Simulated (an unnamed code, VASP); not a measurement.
# Cross-check of HoBi between VASP and the unnamed code

Wanted: the spread between two codes on one cell, functional and k mesh. The cell is taken from a series of VASP runs on this material, whose earlier steps may have relaxed, scaled or displaced it; both programs get it as it stands.

Method: plane waves, with VASP 6.6.1 beside it; band structure at LDA, DFT+U and single point at LDA, DFT+U, in the unnamed code.

In doubt: a part-filled 4f shell, where there is one, can sit in one of many states, so energies may not be the lowest and differences between runs may mislead; derivatives with an open 4f shell can jump between states, which bears on forces and vibrations.

**1. Set-up**

It takes space group Fm-3m (No. 225, cubic). The conventional cell has a = 6.235 Å, b = 6.235 Å, c = 6.235 Å, α = 90.00°, β = 90.00°, γ = 90.00°. Nearest to Ho lie 6 Bi at 3.12 Å. Nearest to Bi lie 6 Ho at 3.12 Å. Farther neighbours are not listed.

**2. The unnamed code: band structure, LDA, DFT+U**

The unnamed code runs on its default PAW (the set named soft_2) files.

With cell and atoms fixed, the geometry can't cause a difference; cores, projectors, grids and the points listed under the comparison can.

Contents of input.yaml:

```yaml
crystal:
  lattice:
    - [0.0, 3.1174745132, 3.1174745132]
    - [3.1174745132, 0.0, 3.1174745132]
    - [3.1174745132, 3.1174745132, 0.0]
  atoms:
    - { symbol: Ho, position: [0.0, 0.0, 0.0], spin: 3.636 }
    - { symbol: Bi, position: [0.5, 0.5, 0.5], spin: 0.009 }
hamiltonian:
  xc: lda
  pseudopotentials: { kind: paw }
  hubbard: { sites: [{ species: Ho, l: f, u_eff: 5.0 }] }
magnetization:
  spin_polarized: true
kpoints:
  mp_grid: { grid: [5, 5, 5] }
  band_path:
    path:
      - [0.0, 0.0, 0.0]
      - [0.16667, 0.0, 0.16667]
      - [0.33333, 0.0, 0.33333]
      - [0.5, 0.0, 0.5]
      - [0.5, 0.08333, 0.58333]
      - [0.5, 0.18333, 0.68333]
      - [0.5, 0.25, 0.75]
      - [0.45, 0.3, 0.75]
      - [0.40833, 0.34167, 0.75]
      - [0.35, 0.35, 0.7]
      - [0.225, 0.225, 0.45]
      - [0.075, 0.075, 0.15]
      - [0.03333, 0.03333, 0.03333]
      - [0.23333, 0.23333, 0.23333]
      - [0.4, 0.4, 0.4]
      - [0.51667, 0.46667, 0.51667]
      - [0.55833, 0.38333, 0.55833]
      - [0.60833, 0.28333, 0.60833]
      - [0.60833, 0.25, 0.64167]
      - [0.55833, 0.25, 0.69167]
      - [0.51667, 0.25, 0.73333]
      - [0.5, 0.3, 0.7]
      - [0.5, 0.38333, 0.61667]
      - [0.5, 0.48333, 0.51667]
      - [0.475, 0.475, 0.55]
      - [0.425, 0.425, 0.65]
      - [0.38333, 0.38333, 0.73333]
      - [0.59167, 0.18333, 0.59167]
      - [0.55, 0.1, 0.55]
      - [0.5, 0.0, 0.5]
    npoints: 1
scf:
  occupations: { method: methfessel_paxton, width: 0.2 }
  n_extra_bands: 10
output:
  forces: true
  stress: true
  eigenvalues: true
```

On the command line:

```
$ dft run input.yaml --threads 2 --pin off --max-ram 4608MiB --backend cpu --events-out ev --progress --plain --runs-dir out
```

Numbers of over 12 decimals in the logs are rounded to 6 here.

Log:

```text
Ho: projections on atomic orbitals take those of the free atom [Kr 4d10] 4f11 5s2 5p6 5d0 6s2, of charge +0.00 (hamiltonian.pseudopotentials.projection_atoms); the dataset's partial waves leave at most 4.5e-4 of an orbital's norm unspanned inside its sphere
Bi: projections on atomic orbitals take those of the free atom [Xe 4f14] 5d10 6s2 6p3, of charge +0.00 (hamiltonian.pseudopotentials.projection_atoms); the dataset's partial waves leave at most 4.7e-5 of an orbital's norm unspanned inside its sphere
scf.n_extra_bands = 10 over 18 filled bands (N_el = 36.0): the run solves 28 bands
Engine: dft, aarch64-unknown-linux-gnu
Pseudopotentials: kind: paw
Pseudopotential: Ho, paw, valence charge 21, recommended cutoff 420 eV (normal), Ho.paw
Pseudopotential: Bi, paw, valence charge 15, recommended cutoff 420 eV (normal), Bi.paw
Functional definition: SPW92
  exchange = slater_x
  correlation = pw_c
Crystal: 2 atoms, lattice volume = 60.595 Å³
Basis set: ecut = 420 eV, 1243 PW (Γ)
Bands: 28, of which v1, the nominal top of the filled ones, is band 18 counted from 1 (17 counted from 0)
Symmetry: 48 space group operations
Space group: Fm-3m (ITA 225), of the structure as read, at distance tolerance 3.9e-5 Å
Magnetic group: BNS 225.116 (UNI 1618), of the structure as read, at distance tolerance 3.9e-5 Å
k-points: 10 of 125
Non-local potential: Ho, projectors of the file, l = 0: 3, l = 1: 2, l = 2: 2, l = 3: 3
Non-local potential: Bi, projectors of the file, l = 0: 2, l = 1: 2, l = 2: 2, l = 3: 2
PAW form: soft (Blöchl's): semilocal exchange-correlation on the pseudo side does not see the compensation charge
PAW frozen core: Ho, regenerated for the run's functional, and the local potential with it (the file was generated under x = pbe(κ = 0.804, μ = 0.219515), c = pbe(β = 0.066725))
PAW frozen core: Bi, regenerated for the run's functional, and the local potential with it (the file was generated under x = pbe(κ = 0.804, μ = 0.219515), c = pbe(β = 0.066725))
PAW one-centre angular grid: Ho, 590 points (default); XC on 64 Gauss nodes
PAW one-centre angular grid: Bi, 590 points (default); XC on 64 Gauss nodes
Initial density: superposition of atomic densities (chi_scale 0.1, normalization cell, long waves kept (reshape's long-wave potential 0.00 eV rms))
Starting moments: Σ|m| = 0.009 μB on 1 of 2 sites
Initial wavefunctions: pseudopotential atomic-orbital guess
Functional: x = slater, c = lda
SCF iter   1: F=—  HF=-23186.198552 eV  |F-HF|=—  |Δ(HF+E_count)|=         —  Δρ=2.76e-2 (↑2.76e-2 ↓2.46e-2)  dr2=1.17e0  dr2_m=1.79e-1  M=3.790 μB ∫|m|=3.797 μB  β_m=0.30  ethr=3.10e-3  ⟨swp⟩=5.5  Hψ=2282  notcnv=0
preconditioner: auto → Kerker (q_TF=auto, 2.502 Å⁻¹)  [metal: Δε(μ)=0.033 eV  Ē_g=17.099 eV  σ=0.200 eV  W_gap=0.14  n_scr=14 (ndim 8)  ℏωp=27.8 eV  f_vac=0.000  D(μ)=1.62/eV (n_scr^D=14)]
spin=Collinear: Kerker preconditioning applied to the charge; magnetization (m = ρ↑ − ρ↓) channel mixes plain (no charge-response kernel on spin).
SCF iter   2: F=—  HF=-23185.947616 eV  |F-HF|=—  |Δ(HF+E_count)|=   2.51e-1  Δρ=2.47e-2 (↑1.93e-2 ↓2.47e-2)  dr2=4.79e-1  dr2_m=1.64e-1  M=3.859 μB ∫|m|=3.866 μB  β_m=0.60  ethr=3.10e-3  ⟨swp⟩=2.0  Hψ=798  notcnv=0  defer=1
preconditioner: auto → none  [insulator: Δε(μ)=0.152 eV  Ē_g=17.149 eV  σ=0.200 eV  W_gap=0.53  n_scr=14 (ndim 8)  ℏωp=27.8 eV  f_vac=0.000  D(μ)=1.36/eV (n_scr^D=8)  ε∞_Penn≈3.6]
SCF iter   3: F=—  HF=-23186.321367 eV  |F-HF|=—  |Δ(HF+E_count)|=   3.74e-1  Δρ=1.36e-2 (↑1.36e-2 ↓6.84e-3)  dr2=3.19e-1  dr2_m=8.27e-3  M=3.920 μB ∫|m|=3.935 μB  β_m=0.55  ethr=1.33e-3  ⟨swp⟩=2.6  Hψ=1144  notcnv=0
SCF iter   4: F=—  HF=-23186.079434 eV  |F-HF|=—  |Δ(HF+E_count)|=   2.42e-1  Δρ=1.17e-2 (↑2.46e-3 ↓1.17e-2)  dr2=7.24e-2  dr2_m=1.37e-2  M=4.053 μB ∫|m|=4.067 μB  β_m=0.57  ethr=8.87e-4  ⟨swp⟩=2.2  Hψ=1244  notcnv=0
SCF iter   5: F=—  HF=-23186.106302 eV  |F-HF|=—  |Δ(HF+E_count)|=   2.69e-2  Δρ=2.21e-3 (↑9.23e-4 ↓2.21e-3)  dr2=4.71e-3  dr2_m=2.69e-4  M=4.056 μB ∫|m|=4.072 μB  β_m=0.62  ethr=2.01e-4  ⟨swp⟩=2.0  Hψ=972  notcnv=0
SCF iter   6: F=—  HF=-23186.115049 eV  |F-HF|=—  |Δ(HF+E_count)|=   8.75e-3  Δρ=2.37e-3 (↑2.88e-4 ↓2.37e-3)  dr2=2.83e-3  dr2_m=9.43e-4  M=4.046 μB ∫|m|=4.056 μB  β_m=0.55  ethr=1.31e-5  ⟨swp⟩=2.0  Hψ=943  notcnv=0
SCF iter   7: F=—  HF=-23186.115917 eV  |F-HF|=—  |Δ(HF+E_count)|=   8.68e-4  Δρ=1.98e-3 (↑1.86e-4 ↓1.98e-3)  dr2=1.93e-3  dr2_m=6.36e-4  M=4.045 μB ∫|m|=4.054 μB  β_m=0.77  ethr=7.87e-6  ⟨swp⟩=1.0  Hψ=560  notcnv=0
SCF iter   8: F=—  HF=-23186.117592 eV  |F-HF|=—  |Δ(HF+E_count)|=   1.68e-3  Δρ=1.27e-3 (↑9.41e-5 ↓1.27e-3)  dr2=7.99e-4  dr2_m=2.55e-4  M=4.042 μB ∫|m|=4.050 μB  β_m=0.89  ethr=5.37e-6  ⟨swp⟩=2.4  Hψ=931  notcnv=0
SCF iter   9: F=—  HF=-23186.119222 eV  |F-HF|=—  |Δ(HF+E_count)|=   1.63e-3  Δρ=7.53e-4 (↑3.92e-5 ↓7.53e-4)  dr2=2.91e-4  dr2_m=8.37e-5  M=4.037 μB ∫|m|=4.044 μB  β_m=0.83  ethr=2.22e-6  ⟨swp⟩=2.0  Hψ=1015  notcnv=0
SCF iter  10: F=—  HF=-23184.633756 eV  |F-HF|=—  |Δ(HF+E_count)|=         —  Δρ=8.60e-2 (↑1.83e-2 ↓8.60e-2)  dr2=2.75e0  dr2_m=1.48e0  M=3.178 μB ∫|m|=3.190 μB  β_m=0.83  ethr=8.08e-7  ⟨swp⟩=2.0  Hψ=999  notcnv=1
[...]
Symmetry: 2 space group operations
k-points: 63 of 125
Initial density: handed on by an earlier stage of this run
Starting moments: Σ|m| = 0.009 μB on 1 of 2 sites; this step starts from the density that it was given
[...]
preconditioner: auto → Kerker (q_TF=auto, 2.502 Å⁻¹)  [metal: Δε(μ)=0.119 eV  Ē_g=17.762 eV  σ=0.200 eV  W_gap=0.48  n_scr=14 (ndim 8)  ℏωp=27.8 eV  f_vac=0.000  D(μ)=1.25/eV (n_scr^D=8)]
spin=Collinear: Kerker preconditioning applied to the charge; magnetization (m = ρ↑ − ρ↓) channel mixes plain (no charge-response kernel on spin).
[...]
preconditioner: auto → none  [insulator: Δε(μ)=0.163 eV  Ē_g=17.392 eV  σ=0.200 eV  W_gap=0.63  n_scr=14 (ndim 8)  ℏωp=27.8 eV  f_vac=0.000  D(μ)=0.37/eV (n_scr^D=0)  ε∞_Penn≈3.6]
[...]
SCF iter  28: F=—  HF=-23186.161450 eV  |F-HF|=—  |Δ(HF+E_count)|=   2.39e-4  S|Δr|=    0.00e0  Δρ=9.50e-5 (↑2.72e-5 ↓9.50e-5)  dr2=2.14e-6  dr2_m=1.42e-6  M=3.812 μB ∫|m|=3.849 μB  β_m=0.98  ethr=1.65e-11  ⟨swp⟩=4.6  Hψ=10716  notcnv=0  defer=311
SCF iter  29: F=—  HF=-23186.161480 eV  |F-HF|=—  |Δ(HF+E_count)|=   2.96e-5  S|Δr|=    0.00e0  Δρ=1.46e-4 (↑5.29e-5 ↓1.46e-4)  dr2=2.49e-5  dr2_m=1.33e-6  M=3.813 μB ∫|m|=3.850 μB  β_m=0.89  ethr=1.65e-11  ⟨swp⟩=5.0  Hψ=10868  notcnv=0  defer=311  recentre
SCF iter  30: F=—  HF=-23186.161460 eV  |F-HF|=—  |Δ(HF+E_count)|=   1.95e-5  S|Δr|=    0.00e0  Δρ=7.52e-5 (↑4.06e-5 ↓7.52e-5)  dr2=8.10e-6  dr2_m=2.23e-7  M=3.812 μB ∫|m|=3.849 μB  β_m=0.79  ethr=1.65e-11  ⟨swp⟩=5.1  Hψ=11427  notcnv=0  defer=311
SCF iter  31: F=—  HF=-23186.161457 eV  |F-HF|=—  |Δ(HF+E_count)|=   3.20e-6  S|Δr|=    0.00e0  Δρ=3.46e-5 (↑1.35e-5 ↓3.46e-5)  dr2=8.18e-7  dr2_m=8.84e-8  M=3.813 μB ∫|m|=3.850 μB  β_m=0.79  ethr=1.65e-11  ⟨swp⟩=4.0  Hψ=10329  notcnv=0  defer=311
SCF iter  32: F=—  HF=-23186.161457 eV  |F-HF|=—  |Δ(HF+E_count)|=   4.66e-7  S|Δr|=    0.00e0  Δρ=1.47e-5 (↑5.85e-6 ↓1.47e-5)  dr2=2.84e-7  dr2_m=3.08e-8  M=3.813 μB ∫|m|=3.850 μB  β_m=0.89  ethr=1.65e-11  ⟨swp⟩=4.5  Hψ=9895  notcnv=0  defer=311
SCF iter  33: F=—  HF=-23186.161457 eV  |F-HF|=—  |Δ(HF+E_count)|=   1.21e-7  S|Δr|=    0.00e0  Δρ=1.54e-5 (↑5.39e-6 ↓1.54e-5)  dr2=1.69e-7  dr2_m=2.06e-8  M=3.813 μB ∫|m|=3.851 μB  β_m=0.93  ethr=1.65e-11  ⟨swp⟩=4.2  Hψ=8598  notcnv=0  defer=311
SCF iter  34: F=—  HF=-23186.161457 eV  |F-HF|=—  |Δ(HF+E_count)|=   7.26e-8  S|Δr|=    0.00e0  Δρ=1.06e-5 (↑1.66e-6 ↓1.06e-5)  dr2=8.55e-8  dr2_m=1.29e-8  M=3.813 μB ∫|m|=3.851 μB  β_m=0.96  ethr=1.65e-11  ⟨swp⟩=3.0  Hψ=8024  notcnv=0  defer=311
SCF iter  35: F=—  HF=-23186.161457 eV  |F-HF|=—  |Δ(HF+E_count)|=   1.76e-8  S|Δr|=    0.00e0  Δρ=7.67e-6 (↑1.49e-6 ↓7.67e-6)  dr2=4.57e-8  dr2_m=6.39e-9  M=3.813 μB ∫|m|=3.851 μB  β_m=0.98  ethr=1.65e-11  ⟨swp⟩=3.0  Hψ=7900  notcnv=0  defer=311
SCF iter  36: F=—  HF=-23186.161457 eV  |F-HF|=—  |Δ(HF+E_count)|=   1.85e-8  S|Δr|=    0.00e0  Δρ=4.20e-6 (↑1.32e-6 ↓4.20e-6)  dr2=1.56e-8  dr2_m=1.72e-9  M=3.813 μB ∫|m|=3.851 μB  β_m=0.96  ethr=1.65e-11  ⟨swp⟩=3.0  Hψ=8026  notcnv=0  defer=311
SCF iter  37: F=-23186.161457 eV  HF=-23186.161457 eV  |F-HF|=1.35e-8  |Δ(HF+E_count)|=   1.13e-8  S|Δr|=    0.00e0  Δρ=1.79e-6 (↑2.69e-7 ↓1.79e-6)  dr2=9.99e-10  dr2_m=4.83e-10  M=3.813 μB ∫|m|=3.851 μB  ethr=1.65e-11  ⟨swp⟩=9.0  Hψ=17842  notcnv=0
SCF 1 converged in 37 iterations: F = -23186.161457 eV  dr2 = 9.99e-10
  greatest PAW one-centre occupation: 0.996 electrons in one spin orbital (limit 2), on the Ho atom at site 0 (counted from 0), in its partial waves of l = 0
this state was not tested for a lower state beside it, because cold or Methfessel-Paxton smearing, or corrected tetrahedra, fill the levels in a way that the test cannot read (fill_not_monotonic; see scf.lower_state_search)
NSCF: frozen V_eff on 30 k-points
SCF converged after 58 iterations (21 of them in the search for the orbital order of the open f shells)
Magnetization: 3.8133 μB (19.9066 up, 16.0934 down)
Absolute magnetization: 3.8452 μB (∫|ρ↑−ρ↓|, with the PAW one-centre terms)
Spin contamination: 0.0259 ħ² per cell (⟨S²⟩ above its minimum at these occupations)
Per-site moments (μB) at R_I (Å): [(3.797920, 1.285958236695), (-0.012720, 1.285958236695)]
Free energy (F): -23186.161457 eV
Harris-Foulkes:  -23186.161457 eV  (|F-HF|=1.35e-8)
Internal energy: -23186.153264 eV  (E = F + TS)
E sigma→0 (E₀):  -23186.159408 eV
Entropy (-TS):   -0.008193 eV (-4.096 meV/atom)
Fermi energy:    11.678156 eV
--- Per-component energies (eV) ---
  E_band       = -120.396766
  E_kinetic    = 680.214078
  E_local      = -5420.718083  (includes V_loc(G=0)·N_el)
  E_nonlocal   = 1186.308200
  E_hartree    = 2162.328298
  E_xc         = -345.394545
  E_vxc        = -370.194797  (∫ρ·V_xc dr)
  E_hubbard    = 0.547629  (on-site DFT+U / exact-exchange correction)
  E_vhub       = -24.488225  (the Hubbard potential's part of the band-sum identity)
  E_paw        = -17132.325827  (= ΣΔE_a)
  E_vpaw       = -496.176348  (= ΣTr[D̂ρ^β])
  E_aug_tail   = -0.000505  (compensation charges beyond the density's cutoff)
  E_ewald      = -4318.831783
  E_core_change = 1.719276  (= ΣΔE_core)
  E_smearing   = -0.008193  (= −TS)
  E_closure    = -0.000000  (closes the sum)
  Σ components = -23186.161457   (vs F -23186.161457, Δ=0.00e0)
--- Forces (eV/Å), atoms counted from 1 ---
  atom   1  Ho     0.00000000     0.00000000     0.00000000
  atom   2  Bi     0.00000000     0.00000000     0.00000000
  max |Σ_I F_I| component: 0.00e0 eV/Å
--- Stress (GPa, compression-positive) ---
       -1.067240      -0.141777      -0.177129
       -0.142082      -1.125602      -0.205022
       -0.177323      -0.205270      -1.128324
  P = ⅓ Tr σ = -1.1071 GPa (-11.071 kbar)
--- Band table (eV; the first three rows and the last of 126) ---
  k-point 0 ↑: bands = [... 14 lower, 5.3967, 5.4142, 5.4343, 13.0501, 13.0620, 13.0646, 13.2324, 13.2329, ... 6 higher]
  k-point 1 ↑: bands = [... 14 lower, 5.4021, 5.4160, 5.4324, 10.1355, 11.4374, 11.4465, 13.5879, 13.7627, ... 6 higher]
  k-point 2 ↑: bands = [... 14 lower, 5.4122, 5.4303, 5.4330, 7.9017, 10.3838, 10.3911, 14.3332, 14.7092, ... 6 higher]
  k-point 62 ↓: bands = [... 14 lower, 10.0205, 10.5072, 11.7501, 13.0221, 13.0250, 13.0858, 14.5984, 15.2027, ... 6 higher]
Occupation matrices written to <dir>
```

The job ended after 44 s (2 threads of Arm Neoverse V2, shared host; peak memory 0.48 GiB; 83 s of CPU time).

Reading the cycles: dr2 is the Hartree energy of the density residual (eV), the measure of convergence; HF is the Harris–Foulkes estimate of the energy, which meets the free energy F at convergence.

(Part 1 of 3 ends here.)

[Lines on the potential files, build, host, timing and source positions are cut from VASP's logs without a mark.]

[Logs are printed without paths, hosts, clocks, repeated set-up lines and the standing remarks that a program may print on its own settings, such as how far it seeks lower states.]

[Hosts, paths, dates, database ids (printed as entryN), source tags and the programs' standing remarks are cut or masked in the printed files.]
